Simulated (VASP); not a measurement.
A cell of Co (hcp) near equilibrium:

```
Co
1.0
    1.24514    -2.15665     0.00000
    1.24514     2.15665     0.00000
    0.00000     0.00000     4.02320
Co
2
Direct
  0.33333   0.66667   0.25000
  0.66667   0.33333   0.75000
```
Starting moments (μB, in the order of the record's atoms Co Co): 1.6 1.6.

All values below come from PBE GGA, VASP's PBE PAW potentials (set 64) (plane waves; VASP).

| run | ΔE (meV/atom) | σxx | σyy | σzz | largest shear component, with its sign (GPa) | largest force (eV/Å) | moment (μB) |
|---|---|---|---|---|---|---|---|
| as it is | 0.0 | -0.33 | -0.33 | -0.04 | 0.00 | 0.000 | 3.14 |
| after one change | 0.5 | -0.69 | 0.05 | 0.01 | 0.00 | 0.070 | 3.14 |
Stress is in GPa, positive when the cell is compressed.

Question: Which change was made?
(A) isotropic strain of +0.5 %
(B) atom 1 (Co) moved by 0.075 Å along y
(C) atom 2 (Co) moved by 0.025 Å along y
(D) biaxial strain of -1.0 % in the yz plane with the ions relaxed

Answer: C, atom 2 (Co) moved by 0.025 Å along y

The compound is Co in the hcp structure. The spin order is the one that the start imposed; others were not tried in this run.
